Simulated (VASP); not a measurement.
Write the native input for VASP 6.6.1 that does the following.

| Quantity | Value |
| --- | --- |
| Task | single point |
| Functional | PBE |
| Potentials or basis | VASP PAW PBE potentials, release 64 (Be, Zn, N) |
| Cutoff | 520 eV |
| k mesh | 8 × 8 × 8 |
| Occupations | gaussian, width 0.1 eV |
| Spin | no spin polarisation |
| Dipole correction | no |
| Further INCAR settings | ALGO = Fast; EDIFF = 1e-07; NBANDS = 21 |

The structure of Be2ZnN2 lies in POSCAR:

```
Be2ZnN2
1.0
   -1.5064461095      1.5064461095      4.7366700288
    1.5064461095     -1.5064461095      4.7366700288
    1.5064461095      1.5064461095     -4.7366700288
Be Zn N
2 1 2
Direct
    0.3443000000      0.3443000000      0.0000000000
    0.6557000000      0.6557000000      0.0000000000
    0.0000000000      0.0000000000      0.0000000000
    0.1411000000      0.1411000000      0.0000000000
    0.8589000000      0.8589000000      0.0000000000
```

The cell comes from a database or a generator and needn't be the stable form of this composition.

One way to write it, as run:

INCAR

```
  PREC = Accurate
  ENCUT = 520
  EDIFF = 1E-7
  ISMEAR = 0
  SIGMA = 0.1
  LREAL = F
  LASPH = T
  NELM = 100
  ALGO = Fast
  ISIF = 2
  LWAVE = F
  LCHARG = T
  GGA = PE
  LELF = T
  LVHAR = T
  NBANDS = 21
```

KPOINTS

```
regular mesh
0
Gamma
  8 8 8
```

Potentials or basis: VASP PAW PBE potentials, release 64 (Be, Zn, N).

The run is started by

```bash
$ cat potpaw_PBE.64/Be/POTCAR potpaw_PBE.64/Zn/POTCAR potpaw_PBE.64/N/POTCAR > POTCAR
$ mpirun -np 1 vasp_std > vasp.out
```

It gave:

```json
{
 "Pressure": "117.7 GPa",
 "Largest force": "39.771 eV/Å",
 "Band gap on the k mesh": "none (metal or under the smearing width)"
}
```

Caveat: the k mesh is coarse (spacing up to 0.37 Å⁻¹), so the values aren't converged; the pressure on the cell as given is tens of GPa; forces of over 1 eV/Å show positions far from the minimum, so gaps and moduli don't describe the material at rest.

Wall time 59 s on 1 thread of Intel(R) Xeon(R) 6975P-C (Granite Rapids), on a shared host, peak memory 0.26 GiB.
